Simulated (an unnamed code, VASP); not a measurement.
# GeCl2 in two plane-wave programs

Wanted: the spread between two codes on one cell, functional and k mesh. The cell is generated by rule, not measured, and may not be a known phase. The cell is taken from a series of runs on this material, whose earlier steps may have relaxed, scaled, displaced or heated it; both programs get it as it stands.

Main program and level: unnamed code; plane waves, with VASP 6.6.1 beside it; PBEsol.

The structure was built from a prototype and need not be the compound's stable phase.

**1. The structure**

It takes space group P4_12_12 (No. 92, tetragonal). Conventional cell: a = 4.589 Å, b = 4.589 Å, c = 12.980 Å, α = 90.00°, β = 90.00°, γ = 90.00°. Ge has 6 Cl at 2.65 to 2.93 Å nearest. Cl has 3 Ge at 2.65 to 2.93 Å nearest. Farther neighbours and most contacts between anions are not listed.

Structure file:

```cif
data_structure
_symmetry_space_group_name_H-M 'P 1'
_symmetry_Int_Tables_number 1
_cell_length_a 4.5890
_cell_length_b 4.5890
_cell_length_c 12.9798
_cell_angle_alpha 90.000
_cell_angle_beta 90.000
_cell_angle_gamma 90.000
_cell_volume 273.35
loop_
_atom_site_label
_atom_site_type_symbol
_atom_site_fract_x
_atom_site_fract_y
_atom_site_fract_z
_atom_site_occupancy
Ge1 Ge 0.52157 0.52157 0.75000 1
Ge2 Ge 0.47843 0.47843 0.25000 1
Ge3 Ge 0.02157 0.97843 0.50000 1
Ge4 Ge 0.97843 0.02157 0.00000 1
Cl5 Cl 0.99216 0.47859 0.87500 1
Cl6 Cl 0.00784 0.52141 0.37500 1
Cl7 Cl 0.47859 0.99216 0.62500 1
Cl8 Cl 0.52141 0.00784 0.12500 1
Cl9 Cl 0.02141 0.49216 0.12500 1
Cl10 Cl 0.97859 0.50784 0.62500 1
Cl11 Cl 0.50784 0.97859 0.87500 1
Cl12 Cl 0.49216 0.02141 0.37500 1
```

**2. VASP: single point, PBEsol, pair 1**

A single point takes one fixed geometry, so differences don't come from the geometry; what else differs is listed under the comparison.

Lines of VASP's logs that name or quote its potential files are left out.

Contents of INCAR:

```
SYSTEM = GeCl2
PREC = Accurate
ENCUT = 500
EDIFF = 1E-06
NELM = 120
ISMEAR = 0
SIGMA = 0.02
LREAL = .FALSE.
ALGO = Normal
GGA = PS
NBANDS = 69
LORBIT = 11
LWAVE = .FALSE.
LCHARG = .FALSE.
ISIF = 2
LASPH = .TRUE.
GGA_COMPAT = .FALSE.
EFERMI = MIDGAP
KPAR = 2
```

Contents of POSCAR:

```
GeCl2
1.0
    0.0000000000     -3.2449479433     -3.2449479433
    0.0000000000      3.2449479433     -3.2449479433
   12.9797917732      0.0000000000      0.0000000000
Ge Cl
4 8
Direct
    0.5215719948      0.5215719948      0.7500000000
    0.4784280052      0.4784280052      0.2500000000
    0.0215719948      0.9784280052      0.5000000000
    0.9784280052      0.0215719948      0.0000000000
    0.9921608380      0.4785867865      0.8750000000
    0.0078391620      0.5214132135      0.3750000000
    0.4785867865      0.9921608380      0.6250000000
    0.5214132135      0.0078391620      0.1250000000
    0.0214132135      0.4921608380      0.1250000000
    0.9785867865      0.5078391620      0.6250000000
    0.5078391620      0.9785867865      0.8750000000
    0.4921608380      0.0214132135      0.3750000000
```

Contents of KPOINTS:

```
Automatic mesh
0
Gamma
6 6 2
0 0 0
```

The projector-augmented-wave data sets are Ge_d and Cl (PBE family, release 64).

Command:

```bash
mpirun -np 2 vasp_std
```

Numbers of over 12 decimals in the logs are rounded to 6 here.

The log of the run:

```text
[banner, memory and clock lines left out]
running    2 mpi-ranks, on    1 nodes
 distrk:  each k-point on    1 cores,    2 groups
 distr:  one band on    1 cores,    1 groups

 POSCAR found type information on POSCAR GeCl
 POSCAR found :  2 types and      12 ions
|                                                                             |
|               ----> ADVICE to this user running VASP <----                  |
|                                                                             |
|     You enforced a specific xc type in the INCAR file but a different       |
|     [... a line on the potential file left out ...]
|     I HOPE YOU KNOW WHAT YOU ARE DOING!                                     |
|                                                                             |

 LDA part: xc-table for (Slater+PW92), standard interpolation
 POSCAR, INCAR and KPOINTS ok, starting setup
 FFT: planning ... GRIDC
 FFT: planning ... GRID_SOFT
 FFT: planning ... GRID
 WAVECAR not read
 entering main loop
       N       E                     dE             d eps       ncg     rms          rms(c)
DAV:   1     0.153204249246E+04    0.15320E+04   -0.46338E+04  3767   0.301E+03
DAV:   2     0.316433192356E+03   -0.12156E+04   -0.11495E+04  2768   0.966E+02
DAV:   3    -0.124454799171E+02   -0.32888E+03   -0.31004E+03  3316   0.241E+02
DAV:   4    -0.437977322242E+02   -0.31352E+02   -0.30623E+02  3184   0.870E+01
DAV:   5    -0.451494809557E+02   -0.13517E+01   -0.13418E+01  3223   0.179E+01    0.120E+01
DAV:   6    -0.435434716162E+02    0.16060E+01   -0.27306E+00  3829   0.881E+00    0.734E+00
DAV:   7    -0.434952190195E+02    0.48253E-01   -0.10703E+00  3663   0.359E+00    0.246E+00
DAV:   8    -0.434882819399E+02    0.69371E-02   -0.23755E-01  3556   0.292E+00    0.330E-01
DAV:   9    -0.434845824073E+02    0.36995E-02   -0.19217E-02  3847   0.959E-01    0.147E-01
DAV:  10    -0.434852143423E+02   -0.63194E-03   -0.19973E-03  3343   0.169E-01    0.922E-02
DAV:  11    -0.434854125896E+02   -0.19825E-03   -0.37622E-04  3566   0.107E-01    0.218E-02
DAV:  12    -0.434854124095E+02    0.18010E-06   -0.50967E-05  3119   0.282E-02    0.103E-02
DAV:  13    -0.434854235691E+02   -0.11160E-04   -0.14575E-05  2576   0.160E-02    0.381E-03
DAV:  14    -0.434854235652E+02    0.39308E-08   -0.81940E-07  2051   0.877E-03
   1 F= -.43485424E+02 E0= -.43485424E+02  d E =0.000000E+00
```

OUTCAR, selected parts (step 2):

```text
ion  position               nearest neighbor table
   1  0.522  0.522  0.750-  10 2.65  11 2.65   5 2.71   7 2.71
   2  0.478  0.478  0.250-   9 2.65  12 2.65   6 2.71   8 2.71
   3  0.022  0.978  0.500-   6 2.65   7 2.65  10 2.71  12 2.71
   4  0.978  0.022  0.000-   5 2.65   8 2.65   9 2.71  11 2.71
   5  0.992  0.479  0.875-   4 2.65   1 2.71
   6  0.008  0.521  0.375-   3 2.65   2 2.71
   7  0.479  0.992  0.625-   3 2.65   1 2.71
   8  0.521  0.008  0.125-   4 2.65   2 2.71
   9  0.021  0.492  0.125-   2 2.65   4 2.71
  10  0.979  0.508  0.625-   1 2.65   3 2.71
  11  0.508  0.979  0.875-   1 2.65   4 2.71
  12  0.492  0.021  0.375-   2 2.65   3 2.71

  LATTYP: Found a simple tetragonal cell.
 ALAT       =     4.5890493906
 C/A-ratio  =     2.8284271247

 Subroutine GETGRP returns: Found  8 space group operations
 (whereof  2 operations were pure point group operations)

The static configuration has the point symmetry C_2 .
 The point group associated with its full space group is D_4 .

 Found     20 irreducible k-points:

   k-points           NKPTS =     20   k-points in BZ     NKDIM =     20   number of bands    NBANDS=     69

   dimension x,y,z NGX =    36 NGY =   36 NGZ =   96
   dimension x,y,z NGXF=    72 NGYF=   72 NGZF=  192

   ENCUT  =  500.0 eV  36.75 Ry    6.06 a.u.   8.37  8.37 23.67*2*pi/ulx,y,z

   NELECT =     112.0000    total number of electrons

 k-points in reciprocal lattice and weights: Automatic mesh
   0.00000000  0.00000000  0.00000000       0.014
   0.16666667  0.00000000  0.00000000       0.056
   0.33333333  0.00000000  0.00000000       0.056
   0.50000000  0.00000000  0.00000000       0.028
   0.16666667  0.16666667  0.00000000       0.056
   0.33333333  0.16666667  0.00000000       0.111
   0.50000000  0.16666667  0.00000000       0.056
   0.33333333  0.33333333  0.00000000       0.056
   0.50000000  0.33333333  0.00000000       0.056
[...]
0.50000000  0.33333333  0.50000000       0.056
   0.50000000  0.50000000  0.50000000       0.014

 average (electrostatic) potential at core
       1 -76.1460       2 -76.1460       3 -76.1460       4 -76.1460       5 -92.2314
       6 -92.2314       7 -92.2314       8 -92.2314       9 -92.2314      10 -92.2314
      11 -92.2314      12 -92.2314

 E-fermi :   3.5085

 k-point     1 :       0.0000    0.0000    0.0000
  band No.  band energies     occupation
    ...
     52       1.2333      2.00000
     53       1.2363      2.00000
     54       1.5829      2.00000
     55       1.5829      2.00000
     56       1.9391      2.00000
     57       4.8255      0.00000
     58       4.8255      0.00000
     59       4.9994      0.00000
     60       4.9994      0.00000
     61       5.0799      0.00000
    ...

 k-point     2 :       0.1667    0.0000    0.0000
  band No.  band energies     occupation
    ...
     52       1.2355      2.00000
     53       1.3788      2.00000
     54       1.7059      2.00000
     55       1.7264      2.00000
     56       1.8846      2.00000
     57       5.0524      0.00000
     58       5.1122      0.00000
     59       5.3442      0.00000
     60       5.3458      0.00000
     61       5.4179      0.00000
    ...

 k-point     3 :       0.3333    0.0000    0.0000
  band No.  band energies     occupation
    ...
     52       1.6530      2.00000
     53       1.6637      2.00000
     54       1.7091      2.00000
     55       2.1320      2.00000
     56       2.1363      2.00000
     57       5.5054      0.00000
     58       5.5141      0.00000
     59       6.1223      0.00000
     60       6.1825      0.00000
     61       6.2479      0.00000
    ...

  Total        0.1239118      1.4057178      1.4057178      0.0000000      0.0000000      0.0000000
  in kB        0.7262902      8.2393993      8.2393993      0.0000000      0.0000000      0.0000000
  external PRESSURE =       5.7350296 kB  Pullay stress =       0.0000000 kB

  energy-cutoff  :      500.00
  volume of cell :      273.35
      direct lattice vectors                 reciprocal lattice vectors
     0.000000000 -3.244947943 -3.244947943     0.000000000 -0.154085677 -0.154085677
     0.000000000  3.244947943 -3.244947943     0.000000000  0.154085677 -0.154085677
    12.979791773  0.000000000  0.000000000     0.077042838  0.000000000  0.000000000

 POSITION                                       TOTAL-FORCE (eV/Angst)
 -----------------------------------------------------------------------------------
      9.73484      0.00000     -3.38495        -0.000000      0.000000     -0.146752
      3.24495      0.00000     -3.10495        -0.000000      0.000000      0.146752
      6.48990      3.10495     -3.24495        -0.000000     -0.146752      0.000000
      0.00000     -3.10495     -3.24495        -0.000000      0.146752      0.000000
     11.35732     -1.66652     -4.77250         0.012023     -0.030329      0.038137
      4.86742      1.66652     -1.71740         0.012023      0.030329     -0.038137
      8.11237      1.66652     -4.77250        -0.012023      0.030329      0.038137
      1.62247     -1.66652     -1.71740        -0.012023     -0.030329     -0.038137
      1.62247      1.52755     -1.66652         0.012023     -0.038137     -0.030329
      8.11237     -1.52755     -4.82337         0.012023      0.038137      0.030329
     11.35732      1.52755     -4.82337        -0.012023     -0.038137      0.030329
      4.86742     -1.52755     -1.66652        -0.012023      0.038137     -0.030329
 -----------------------------------------------------------------------------------
    total drift:                               -0.000000      0.000000     -0.000000

  FREE ENERGIE OF THE ION-ELECTRON SYSTEM (eV)
  ---------------------------------------------------
  free  energy   TOTEN  =       -43.4854235652 eV

  energy  without entropy=      -43.4854235652  energy(sigma->0) =      -43.48542357

 total charge
# of ion       s       p       d       tot
------------------------------------------
    1        1.426   0.484  10.020  11.931
    2        1.426   0.484  10.020  11.931
    3        1.426   0.484  10.020  11.931
    4        1.426   0.484  10.020  11.931
    5        1.600   3.467   0.000   5.067
    6        1.600   3.467   0.000   5.067
    7        1.600   3.467   0.000   5.067
    8        1.600   3.467   0.000   5.067
    9        1.600   3.467   0.000   5.067
   10        1.600   3.467   0.000   5.067
   11        1.600   3.467   0.000   5.067
   12        1.600   3.467   0.000   5.067
--------------------------------------------------
tot         18.504  29.675  40.082  88.260

[... 3 further parts left out ...]
```

The run ends at a pressure of 0.57 GPa, with forces up to 0.15 eV/Å.

**3. The unnamed code: single point, PBEsol, pair 1**

The unnamed code runs on its default PAW (the set named soft_2) files.

The same cell, functional, mesh and smearing now go to the unnamed code, which takes its cutoff from its data sets.

Contents of input.yaml:

```yaml
crystal:
  lattice:
    - [0.0, -3.2449479433, -3.2449479433]
    - [0.0, 3.2449479433, -3.2449479433]
    - [12.9797917732, 0.0, 0.0]
  atoms:
    - { symbol: Ge, position: [0.5215719948, 0.5215719948, 0.75] }
    - { symbol: Ge, position: [0.4784280052, 0.4784280052, 0.25] }
    - { symbol: Ge, position: [0.0215719948, -0.0215719948, 0.5] }
    - { symbol: Ge, position: [-0.0215719948, 0.0215719948, 0.0] }
    - { symbol: Cl, position: [-0.007839162, 0.4785867865, 0.875] }
    - { symbol: Cl, position: [0.007839162, 0.5214132135, 0.375] }
    - { symbol: Cl, position: [0.4785867865, -0.007839162, 0.625] }
    - { symbol: Cl, position: [0.5214132135, 0.007839162, 0.125] }
    - { symbol: Cl, position: [0.0214132135, 0.492160838, 0.125] }
    - { symbol: Cl, position: [-0.0214132135, 0.507839162, 0.625] }
    - { symbol: Cl, position: [0.507839162, -0.0214132135, 0.875] }
    - { symbol: Cl, position: [0.492160838, 0.0214132135, 0.375] }
kpoints:
  mp_grid: { grid: [6, 6, 2] }
hamiltonian:
  xc: pbesol
scf:
  occupations: { method: gaussian, width: 0.02 }
output:
  forces: true
  stress: true
  eigenvalues: true
```

Command:

```bash
dft run input.yaml --threads 4 --pin off --max-ram 7168MiB --backend cpu --events-out ev --progress --plain --runs-dir out
```

The log of the run:

```text
Engine: dft, aarch64-unknown-linux-gnu
Pseudopotentials: kind: paw
Pseudopotential: Ge, paw, valence charge 14, recommended cutoff 420 eV (normal), Ge.paw
Pseudopotential: Cl, paw, valence charge 7, recommended cutoff 420 eV (normal), Cl.paw
Functional definition: PBEsol
  exchange = pbesol_x
  correlation = pbesol_c
Crystal: 12 atoms, lattice volume = 273.346 Å³
Basis set: ecut = 420 eV, 5363 PW (Γ), exchange–correlation on 64×64×180 points (8 copies of the dense FFT grid, shifted against one another)
Bands: 68, of which v1, the nominal top of the filled ones, is band 56 counted from 1 (55 counted from 0)
Symmetry: 8 space group operations
Space group: P41212 (ITA 92), of the structure as read, at distance tolerance 6.5e-5 Å
k-points: 20 of 72
Non-local potential: Ge, projectors of the file, l = 0: 2, l = 1: 2, l = 2: 3, l = 3: 1
Non-local potential: Cl, projectors of the file, l = 0: 2, l = 1: 2, l = 2: 2
PAW form: soft (Blöchl's): semilocal exchange-correlation on the pseudo side does not see the compensation charge
PAW frozen core: Ge, regenerated for the run's functional, and the local potential with it (the file was generated under x = pbe(κ = 0.804, μ = 0.219515), c = pbe(β = 0.066725))
PAW frozen core: Cl, regenerated for the run's functional, and the local potential with it (the file was generated under x = pbe(κ = 0.804, μ = 0.219515), c = pbe(β = 0.066725))
PAW one-centre angular grid: Ge, 590 points (default); XC on 64 Gauss nodes
PAW one-centre angular grid: Cl, 110 points (default); XC on 64 Gauss nodes
Initial density: superposition of atomic densities (neutral atoms: chi_scale 0, normalization atom), corrected by the library's trained network
Initial wavefunctions: pseudopotential atomic-orbital guess
Functional: x = pbesol(κ = 0.804, μ = 0.123457), c = pbesol(β = 0.046)
SCF iter   1: F=—  HF=-25508.282583 eV  |F-HF|=—  |Δ(HF+E_count)|=         —  Δρ=4.38e-3  dr2=7.81e-2  ethr=1.77e-3  ⟨swp⟩=7.8  Hψ=5113  notcnv=0
preconditioner: auto → Resta (q_TF=auto, 2.351 Å⁻¹)  ε∞=3.2  [insulator: Δε(μ)=2.386 eV  Ē_g=16.133 eV  σ=0.020 eV  W_gap=1.00  n_scr=56 (ndim 8)  ℏωp=23.8 eV  f_vac=0.080  D(μ)=0.00/eV (n_scr^D=0)  ε∞_Penn≈3.2]
SCF iter   2: F=—  HF=-25508.256956 eV  |F-HF|=—  |Δ(HF+E_count)|=   2.56e-2  Δρ=1.47e-3  dr2=6.16e-3  ethr=6.97e-5  ⟨swp⟩=2.1  Hψ=2202  notcnv=0  defer=118
SCF iter   3: F=—  HF=-25508.257468 eV  |F-HF|=—  |Δ(HF+E_count)|=   5.12e-4  Δρ=5.38e-4  dr2=5.64e-4  ethr=5.50e-6  ⟨swp⟩=2.5  Hψ=2209  notcnv=0  defer=78
automatic band count: iteration 3 solves 66 bands in place of 68: the levels show a gap, and the empty bands left out lie too high to hold charge; the band table lists the bands solved (type scf.n_extra_bands for more)
SCF iter   4: F=—  HF=-25508.258121 eV  |F-HF|=—  |Δ(HF+E_count)|=   6.52e-4  Δρ=1.32e-4  dr2=5.46e-5  ethr=5.04e-7  ⟨swp⟩=2.0  Hψ=2371  notcnv=0  defer=78
SCF iter   5: F=—  HF=-25508.258237 eV  |F-HF|=—  |Δ(HF+E_count)|=   1.16e-4  Δρ=4.40e-5  dr2=9.48e-6  ethr=4.87e-8  ⟨swp⟩=2.0  Hψ=2324  notcnv=0  defer=78
SCF iter   6: F=—  HF=-25508.258262 eV  |F-HF|=—  |Δ(HF+E_count)|=   2.51e-5  Δρ=1.74e-5  dr2=1.48e-6  ethr=8.46e-9  ⟨swp⟩=2.0  Hψ=2351  notcnv=0  defer=78
SCF iter   7: F=-25508.258267 eV  HF=-25508.258267 eV  |F-HF|=1.85e-7  |Δ(HF+E_count)|=   4.88e-6  Δρ=4.08e-6  dr2=5.89e-8  ethr=8.93e-11  ⟨swp⟩=7.2  Hψ=6292  notcnv=0
SCF 1 converged in 7 iterations: F = -25508.258267 eV  dr2 = 5.89e-8
  greatest PAW one-centre occupation: 0.999 electrons in one spin orbital (limit 2), on the Ge atom at site 1 (counted from 0), in its partial waves of l = 2
SCF converged after 7 iterations
Free energy (F): -25508.258267 eV
Harris-Foulkes:  -25508.258267 eV  (|F-HF|=1.85e-7)
Internal energy: -25508.258267 eV  (E = F + TS)
E sigma→0 (E₀):  -25508.258267 eV
Fermi energy:    5.580609 eV
--- Per-component energies (eV) ---
  E_band       = -854.178115
  E_kinetic    = 1717.833176
  E_local      = -12192.975529  (includes V_loc(G=0)·N_el)
  E_nonlocal   = 1883.512540
  E_hartree    = 5065.443846
  E_xc         = -1143.563301
  E_vxc        = -1223.328581  (∫ρ·V_xc dr)
  E_paw        = -13017.402029  (= ΣΔE_a)
  E_vpaw       = -1170.106063  (= ΣTr[D̂ρ^β])
  E_aug_tail   = 0.001960  (compensation charges beyond the density's cutoff)
  E_ewald      = -7825.408132
  E_core_change = 4.299202  (= ΣΔE_core)
  E_smearing   = -0.000000  (= −TS)
  E_closure    = 0.000000  (closes the sum)
  Σ components = -25508.258267   (vs F -25508.258267, Δ=0.00e0)
--- Forces (eV/Å), atoms counted from 1 ---
  atom   1  Ge     0.00000000     0.00000000    -0.14786047
  atom   2  Ge     0.00000000     0.00000000     0.14786047
  atom   3  Ge    -0.00000000    -0.14786047     0.00000000
  atom   4  Ge    -0.00000000     0.14786047     0.00000000
  atom   5  Cl     0.01188514    -0.02952709     0.03906160
  atom   6  Cl     0.01188514     0.02952709    -0.03906160
  atom   7  Cl    -0.01188514     0.02952709     0.03906160
  atom   8  Cl    -0.01188514    -0.02952709    -0.03906160
  atom   9  Cl     0.01188514    -0.03906160    -0.02952709
  atom  10  Cl     0.01188514     0.03906160     0.02952709
  atom  11  Cl    -0.01188514    -0.03906160     0.02952709
  atom  12  Cl    -0.01188514     0.03906160    -0.02952709
  max |Σ_I F_I| component: 1.39e-17 eV/Å
--- Stress (GPa, compression-positive) ---
        0.136942      -0.000000       0.000000
        0.000000       0.895189      -0.000000
        0.000000      -0.000000       0.895189
  P = ⅓ Tr σ = 0.6424 GPa (6.424 kbar)
--- Band table (eV; the first three rows and the last of 20) ---
  k-point 0: bands = [... 52 lower, 3.3123, 3.6594, 3.6594, 4.0156, 6.8955, 6.8955, 7.0677, 7.0677, ... 6 higher]
  k-point 1: bands = [... 52 lower, 3.5304, 3.5304, 3.6720, 3.6720, 6.9907, 6.9907, 7.1190, 7.1190, ... 6 higher]
  k-point 2: bands = [... 52 lower, 3.4553, 3.7807, 3.8016, 3.9611, 7.1210, 7.1798, 7.4139, 7.4156, ... 6 higher]
  k-point 19: bands = [... 52 lower, 3.9676, 3.9676, 3.9676, 3.9676, 7.8500, 7.8500, 7.8500, 7.8500, ... 6 higher]
```

Elapsed: 5.9 s, on 4 threads of Arm Neoverse V2, shared host; peak memory 0.78 GiB.

The run ends at a pressure of 0.64 GPa, with forces up to 0.15 eV/Å.

**4. Differences**

Known differences besides the potentials themselves: the cutoff is 420 eV in the unnamed code and 500 eV in VASP; the unnamed code makes its cores anew for this functional, VASP keeps those of its PBE data sets. Total energies have different zeros and are not compared.

The two programs side by side:

| quantity | unnamed code | VASP | difference |
| --- | --- | --- | --- |
| pressure (GPa) | 0.64 | 0.57 | +0.07 |
| gap on the k mesh (eV) | 2.450 | 2.455 | -0.005 |

Forces on 8 of the 12 atoms, those with the largest forces and the largest differences (eV/Å; atoms numbered as in POSCAR):

```
atom         unnamed x, y, z            VASP x, y, z
 Ge1    0.000, 0.000, -0.148    0.000, 0.000, -0.147
 Ge2     0.000, 0.000, 0.148     0.000, 0.000, 0.147
 Ge3    0.000, -0.148, 0.000    0.000, -0.147, 0.000
 Ge4     0.000, 0.148, 0.000     0.000, 0.147, 0.000
 Cl5    0.012, -0.030, 0.039    0.012, -0.030, 0.038
 Cl6    0.012, 0.030, -0.039    0.012, 0.030, -0.038
 Cl7    -0.012, 0.030, 0.039    -0.012, 0.030, 0.038
 Cl8  -0.012, -0.030, -0.039  -0.012, -0.030, -0.038
```

The forces differ by 0.7 meV/Å r.m.s., which is 1.3 % of the r.m.s. force of 0.054 eV/Å (both taken over all components). A gap on the mesh is an upper bound, since the band edges may lie between its points.

[end of part 1 of 2]

[Lines on the potential files, build, host, timing and source positions are cut from VASP's logs without a mark.]

[Logs are printed without paths, hosts, clocks, repeated set-up lines and the standing remarks that a program may print on its own settings, such as how far it seeks lower states.]

[Hosts, paths, dates, database ids (printed as entryN), source tags and the programs' standing remarks are cut or masked in the printed files.]

[VASP runs that did not converge can be left out without a line of their own.]
